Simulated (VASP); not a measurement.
# TlAgI2 (P1) in VASP: single point with r2SCAN

Aim: the single point of TlAgI2 with r2SCAN.

Everything below comes from runs of VASP 6.6.1. Logs are shortened: lines on timing, memory, paths and dates and some standing lists are left out, and cuts for length are marked.

### Step 1. The cell of the first run

The typed cell holds 8 atoms: a = 7.119 Å, b = 7.152 Å, c = 7.153 Å, α = 107.25°, β = 107.19°, γ = 113.79°.

### Step 2. Single point, r2SCAN

The input, POSCAR:

```
TlAgI2
1.0
   -4.2184114700      4.2208676600      3.8820812600
    4.2411188100     -4.2255397800      3.9118921000
    4.2422436600      4.2493719700     -3.8871673800
I Tl Ag
4 2 2
Direct
    0.7032360000      0.1923120000      0.8764320000
    0.1992770000      0.3167430000      0.4926560000
    0.3349720000      0.8215510000      0.1413970000
    0.8405020000      0.6455150000      0.5030770000
    0.2582120000      0.2765020000      0.0216900000
    0.7861920000      0.7602740000      0.0086920000
    0.2649550000      0.7394700000      0.4975870000
    0.7437110000      0.2283050000      0.5059970000
```

The input, INCAR.step1:

```
PREC     = Accurate       # precision mode
ENCUT    = 520            # plane-wave cutoff, eV
ISMEAR   = -1             # smearing method
SIGMA    = 0.019          # smearing width, eV
LREAL    = F              # projectors in reciprocal space
LASPH    = T              # aspherical terms in the spheres
NELM     = 100            # most SCF steps
NBANDS   = 48             # bands
GGA      = PE             # functional
ALGO     = Normal         # electronic algorithm
EDIFF    = 1E-4           # SCF threshold, eV
LWAVE    = T              # write WAVECAR
LCHARG   = F              # write CHGCAR
```

The input, INCAR.step2:

```
PREC     = Accurate       # precision mode
ENCUT    = 520            # plane-wave cutoff, eV
EDIFF    = 1E-6           # SCF threshold, eV
ISMEAR   = -1             # smearing method
SIGMA    = 0.019          # smearing width, eV
LREAL    = F              # projectors in reciprocal space
LASPH    = T              # aspherical terms in the spheres
NELM     = 100            # most SCF steps
ALGO     = Normal         # electronic algorithm
ISIF     = 2              # what is computed and relaxed
LWAVE    = F              # write WAVECAR
LCHARG   = T              # write CHGCAR
METAGGA  = R2SCAN         # meta-GGA
LMIXTAU  = T            
LELF     = T              # ELF
LVHAR    = T            
NBANDS   = 48             # bands
ISTART   = 1
```

The input, KPOINTS:

```
Automatic mesh
0
Gamma
  3 3 3
  0.5 0 0.5
```

Potentials or basis: VASP PAW PBE potentials, release 64 (I, Tl_d, Ag).

Started as:

```
> cat potpaw_PBE.64/I/POTCAR potpaw_PBE.64/Tl_d/POTCAR potpaw_PBE.64/Ag/POTCAR > POTCAR
> cp INCAR.step1 INCAR
> mpirun -np 1 vasp_std > vasp.out
> cp INCAR.step2 INCAR
> mpirun -np 1 vasp_std > vasp.out
```

OUTCAR:

```text
PREC = Accurate
   ENCUT = 520
   EDIFF = 1E-6
   ISMEAR = -1
   LREAL = F
   LASPH = T
   NELM = 100
   ISIF = 2
   METAGGA = R2SCAN
   ISTART = 1

 ion  position               nearest neighbor table
   1  0.703  0.192  0.876-   8 2.82   7 3.03   5 3.51   6 3.63   6 3.70   5 3.82
   2  0.199  0.317  0.493-   7 2.85   8 3.08   5 3.46   6 3.58   5 3.79   6 3.79
   3  0.335  0.822  0.141-   8 2.81   7 2.91   5 3.50   6 3.54   6 3.76   5 3.80
   4  0.841  0.646  0.503-   8 2.79   7 2.83   6 3.64   5 3.65   6 3.81
   5  0.258  0.277  0.022-   2 3.46   3 3.50   1 3.51   4 3.65   2 3.79   3 3.80   6 3.81   1 3.82
                             6 4.00
   6  0.786  0.760  0.009-   3 3.54   2 3.58   1 3.63   4 3.64   1 3.70   3 3.76   2 3.79   4 3.81
                             5 3.81   5 4.00
   7  0.265  0.739  0.498-   4 2.83   2 2.85   3 2.91   1 3.03
   8  0.744  0.228  0.506-   4 2.79   3 2.81   1 2.82   2 3.08

  LATTYP: Found a triclinic cell.
 ALAT       =    18.9033110368
 B/A-ratio  =     0.6323941849
 C/A-ratio  =     0.3783936033
 COS(alpha) =     0.0014082643
 COS(beta)  =     0.2679801340
 COS(gamma) =     0.9480977202

  Lattice vectors:

 A1 = (   8.4356980900, -16.9166470700,   0.0348969600)
 A2 = (   8.4595302800,  -8.4464074400,   0.0298108400)
 A3 = (  -4.2422436600,  -4.2493719700,   3.8871673800)

Analysis of symmetry for initial positions (statically):
=====================================================================
 Subroutine PRICEL returns:
 Original cell was already a primitive cell.

 Routine SETGRP: Setting up the symmetry group for a
 triclinic supercell.

 Subroutine GETGRP returns: Found  1 space group operations
 (whereof  1 operations were pure point group operations)
 out of a pool of  2 trial point group operations.

The static configuration has the point symmetry C_1 .

Analysis of symmetry for dynamics (positions and initial velocities):
=====================================================================
 Subroutine PRICEL returns:
 Original cell was already a primitive cell.

 Routine SETGRP: Setting up the symmetry group for a
 triclinic supercell.

 Subroutine GETGRP returns: Found  1 space group operations
 (whereof  1 operations were pure point group operations)
 out of a pool of  2 trial point group operations.

The dynamic configuration has the point symmetry C_1 .

 Subroutine INISYM returns: Found  1 space group operations
 (whereof  1 operations are pure point group operations),
 and found     1 'primitive' translations

----------------------------------------------------------------------------------------

                                     Primitive cell

  volume of cell :     280.0176

  direct lattice vectors                    reciprocal lattice vectors
    -4.218411470  4.220867660  3.882081260    -0.000706042  0.118139487  0.128377138
     4.241118810 -4.225539780  3.911892100     0.117505557 -0.000253781  0.127961763
     4.242243660  4.249371970 -3.887167380     0.117547844  0.117729514 -0.000271896

  length of vectors
     7.119078174  7.151585488  7.152891978     0.174465259  0.173729195  0.166366487

  position of ions in fractional coordinates (direct lattice)
     0.703236000  0.192312000  0.876432000
     0.199277000  0.316743000  0.492656000
     0.334972000  0.821551000  0.141397000
     0.840502000  0.645515000  0.503077000
     0.258212000  0.276502000  0.021690000
     0.786192000  0.760274000  0.008692000
     0.264955000  0.739470000  0.497587000
     0.743711000  0.228305000  0.505997000

  ion indices of the primitive-cell ions
   primitive index   ion index
                 1           1
                 2           2
                 3           3
                 4           4
                 5           5
                 6           6
                 7           7
                 8           8

----------------------------------------------------------------------------------------

 KPOINTS: Automatic mesh

Automatic generation of k-mesh.
 Grid dimensions read from file:
 generate k-points for:    3    3    3

 Generating k-lattice:

  Cartesian coordinates                     Fractional coordinates (reciprocal lattice)
    -0.000235347  0.039379829  0.042792379     0.333333333 -0.000000000  0.000000000
     0.039168519 -0.000084594  0.042653921     0.000000000  0.333333333  0.000000000
     0.039182615  0.039243171 -0.000090632     0.000000000 -0.000000000  0.333333333

  Length of vectors
     0.058155086  0.057909732  0.055455496

  Shift w.r.t. Gamma in fractional coordinates (k-lattice)
     0.500000000  0.000000000  0.500000000

 Subroutine IBZKPT returns following result:
 ===========================================

 Found     14 irreducible k-points:

 Following reciprocal coordinates:
            Coordinates               Weight
  0.166667 -0.000000  0.166667      2.000000
  0.500000  0.000000  0.166667      2.000000
 -0.166667  0.000000  0.166667      2.000000
  0.166667  0.333333  0.166667      2.000000
  0.500000  0.333333  0.166667      2.000000
 -0.166667  0.333333  0.166667      2.000000
  0.166667 -0.333333  0.166667      2.000000
  0.500000 -0.333333  0.166667      2.000000
 -0.166667 -0.333333  0.166667      2.000000
  0.166667  0.000000  0.500000      2.000000
  0.500000  0.000000  0.500000      1.000000
  0.166667  0.333333  0.500000      2.000000
  0.500000  0.333333  0.500000      2.000000
 -0.166667  0.333333  0.500000      2.000000
   k-points           NKPTS =     14   k-points in BZ     NKDIM =     14   number of bands    NBANDS=     48
   number of dos      NEDOS =    301   number of ions     NIONS =      8
   total plane-waves  NPLWV = 157464
   dimension x,y,z NGX =    54 NGY =   54 NGZ =   54
   dimension x,y,z NGXF=   108 NGYF=  108 NGZF=  108
   ions per type =               4   2   2
   NGX,Y,Z   is equivalent  to a cutoff of  12.61, 12.55, 12.55 a.u.
   NGXF,Y,Z  is equivalent  to a cutoff of  25.22, 25.11, 25.10 a.u.
 SYSTEM =  unknown system
   PREC   = accura    normal or accurate (medium, high low for compatibility)
   ISTART =      1    job   : 0-new  1-cont  2-samecut
   ICHARG =      0    charge: 1-file 2-atom 10-const
   ISPIN  =      1    spin polarized calculation?
   LNONCOLLINEAR =      F non collinear calculations
   LSORBIT =      F    spin-orbit coupling
   LASPH  =      T    aspherical Exc in radial PAW
   ENCUT  =  520.0 eV  38.22 Ry    6.18 a.u.  13.24 13.30 13.30*2*pi/ulx,y,z
   NELM   =    100;   NELMIN=  2; NELMDL=  0     # of ELM steps
   EDIFF  = 0.1E-05   stopping-criterion for ELM
   LREAL  =      F    real-space projection
   EDIFFG = 0.1E-04   stopping-criterion for IOM
   NSW    =      0    number of steps for IOM
   IBRION =     -1    ionic relax: 0-MD 1-quasi-New 2-CG
   NFREE  =      0    steps in history (QN), initial steepest desc. (CG)
   ISIF   =      2    stress and relaxation
   ISYM   =      2    0-nonsym 1-usesym 2-fastsym
   POTIM  = 0.5000    time-step for ionic-motion
   TEBEG  =    0.0;   TEEND  =   0.0 temperature during run
   PSTRESS=    0.0 pullay stress
   NELECT =      76.0000    total number of electrons
   NUPDOWN=      -1.0000    fix difference up-down
   EMIN   =  10.00;   EMAX   =-10.00  energy-range for DOS
   EFERMI =   0.00;   METHOD = LEGACY
   ISMEAR =    -1;   SIGMA  =   0.02  broadening in eV -4-tet -1-fermi 0-gaus
   EFERMI_NEDOS =   21; number of points for ismear=-14 and -15
   IALGO  =     38    algorithm
   IMIX   =      4    mixing-type and parameters
     AMIX     =   0.40;   BMIX     =  1.00
     AMIX_MAG =   1.60;   BMIX_MAG =  1.00
  volume/ion in A,a.u.               =      35.00       236.21
  Fermi-wavevector in a.u.,A,eV,Ry     =   1.059947  2.003010 15.285984  1.123488
  Thomas-Fermi vector in A             =   2.195311
   LORBIT       =      0    0 simple, 1 ext, 2 COOP (PROOUT), +10 PAW based schemes
   METAGGA = R2SCAN    functional components
   LHFCALC =     F    Hartree Fock is set to
   AEXX    =    0.0000 exact exchange contribution
   IVDW    =     0    specifies the selected vdW correction
   LEPSILON=     F    determine dielectric tensor
   LRPA    =     F    only Hartree local field effects (RPA)
 non-spin polarized calculation
  energy-cutoff  :      520.00
  volume of cell :      280.02
 maximum number of plane-waves:      7555
 NGX is ok and might be reduce to    54
   NGX = 27   NGY = 27   NGZ = 27

 number of electron      75.9999998 magnetization

 Free energy of the ion-electron system (eV)
  ---------------------------------------------------
  ext. energy  EPLUGINS =         0.00000000
  ---------------------------------------------------
  free energy    TOTEN  =      -251.43929788 eV

  energy without entropy =     -251.43929788  energy(sigma->0) =     -251.43929788

 E-fermi :   3.4156     XC(G=0):  -9.2153

 val. band max:        2.9561930552   @ k =   0.1667  -0.3333   0.1667
 cond. band min:       5.2016668180   @ k =   0.5000   0.3333   0.5000
 fundamental gap:      2.2454737628
 Fermi energy:         3.4155777682

 k-point     1 :       0.1667   -0.0000    0.1667
  band No.  band energies     occupation
      1      -9.3366      2.00000
      2      -9.0742      2.00000
      3      -8.9734      2.00000
      4      -8.8724      2.00000
      5      -7.8969      2.00000
      6      -7.8061      2.00000
[... 40 lines left out ...]
     47       9.2689      0.00000
     48       9.5069      0.00000

 k-point     2 :       0.5000    0.0000    0.1667
  band No.  band energies     occupation
      1      -9.2223      2.00000
      2      -9.0878      2.00000
      3      -8.9880      2.00000
      4      -8.9277      2.00000
      5      -7.8464      2.00000
      6      -7.8108      2.00000
[... 40 lines left out ...]
     47       9.0408      0.00000
     48       9.3130      0.00000

 k-point     3 :      -0.1667    0.0000    0.1667
  band No.  band energies     occupation
      1      -9.4036      2.00000
      2      -9.0447      2.00000
      3      -8.9464      2.00000
      4      -8.8841      2.00000
      5      -7.8971      2.00000
      6      -7.7928      2.00000
[... 40 lines left out ...]
     47       9.3472      0.00000
     48       9.8350      0.00000

 k-point     4 :       0.1667    0.3333    0.1667
  band No.  band energies     occupation
      1      -9.1890      2.00000
      2      -9.1223      2.00000
      3      -8.9946      2.00000
      4      -8.9168      2.00000
      5      -7.8450      2.00000
      6      -7.8137      2.00000
[... 448 lines left out ...]
     47       9.1969      0.00000
     48       9.3903      0.00000

 k-point    13 :       0.5000    0.3333    0.5000
  band No.  band energies     occupation
      1      -9.1736      2.00000
      2      -9.0556      2.00000
      3      -9.0084      2.00000
      4      -8.9036      2.00000
      5      -7.8965      2.00000
      6      -7.8293      2.00000
[... 40 lines left out ...]
     47       9.0238      0.00000
     48       9.4430      0.00000

 k-point    14 :      -0.1667    0.3333    0.5000
  band No.  band energies     occupation
      1      -9.2050      2.00000
      2      -9.1001      2.00000
      3      -9.0116      2.00000
      4      -8.8617      2.00000
      5      -7.8962      2.00000
      6      -7.8266      2.00000
[... 40 lines left out ...]
     47       9.1249      0.00000
     48       9.3401      0.00000

------------------------ aborting loop because EDIFF is reached ----------------------------------------

  FORCE on cell =-STRESS in cart. coord.  units (eV):
  Direction    XX          YY          ZZ          XY          YZ          ZX
  --------------------------------------------------------------------------------------
  -------------------------------------------------------------------------------------
  Total       -0.0555693     -0.0176983     -0.0358708     -0.3951045     -0.2436840      0.1138648
  in kB       -0.3179509     -0.1012644     -0.2052421     -2.2606704     -1.3942870      0.6515006
  external PRESSURE =      -0.2081525 kB  Pullay stress =       0.0000000 kB

 VOLUME and BASIS-vectors are now :
 -----------------------------------------------------------------------------
  energy-cutoff  :      520.00
  volume of cell :      280.02
      direct lattice vectors                 reciprocal lattice vectors
    -4.218411470  4.220867660  3.882081260    -0.000706042  0.118139487  0.128377138
     4.241118810 -4.225539780  3.911892100     0.117505557 -0.000253781  0.127961763
     4.242243660  4.249371970 -3.887167380     0.117547844  0.117729514 -0.000271896

 POSITION                                       TOTAL-FORCE (eV/Angst)
 -----------------------------------------------------------------------------------
      1.56712      5.87993      0.07549        -0.202559     -0.075673     -0.221681
      2.59268      1.59619      0.09764         0.106135      0.118501     -0.196303
      2.67109     -1.45678      3.96457        -0.069336      0.091697     -0.106013
      1.32630      2.95776      3.83254         0.348316     -0.297105      0.234839
      0.17545      0.01368      1.99973        -0.100627      0.019218      0.073094
     -0.05520      0.14278      5.99238        -0.016471     -0.045203     -0.099770
      4.12938      0.10811      1.98710         0.030852      0.045135      0.222347
     -0.02245      4.32456      1.81336        -0.096310      0.143429      0.093486
 -----------------------------------------------------------------------------------
    total drift:                               -0.000049      0.000109      0.000159

  FREE ENERGIE OF THE ION-ELECTRON SYSTEM (eV)
  ---------------------------------------------------
  free  energy   TOTEN  =      -251.4392978845 eV

  energy  without entropy=     -251.4392978845  energy(sigma->0) =     -251.43929788
```

Run time: 8.9 min. Hardware: 1 thread of Intel Xeon Platinum 8488C (Sapphire Rapids), shared host; peak memory 0.53 GiB.

What came out:

| Quantity | Value |
| --- | --- |
| Free energy | -251.4393 eV |
| Pressure | 0.0 GPa |
| Largest force | 0.515 eV/Å |
| Band gap on the k mesh | 2.25 eV (least direct gap 2.34 eV) |

Forces on the atoms (eV/Å):
```
I   -0.203 -0.076 -0.222
I    0.106  0.119 -0.196
I   -0.069  0.092 -0.106
I    0.348 -0.297  0.235
Tl  -0.101  0.019  0.073
Tl  -0.016 -0.045 -0.100
Ag   0.031  0.045  0.222
Ag  -0.096  0.143  0.093
```

Levels at points of the mesh, in eV from the valence-band top:
```
           k point  band 36  band 37  band 38  band 39  band 40  band 41
(0.50, 0.00, 0.50)    -0.58    -0.37    -0.22     3.44     3.54     3.66
```

Caveat: the PAW data sets were made with another functional, which shifts forces and pressure a little; spin-orbit coupling is left out, which moves the levels of the heavy elements; a shifted mesh leaves out Γ, where band edges can lie.
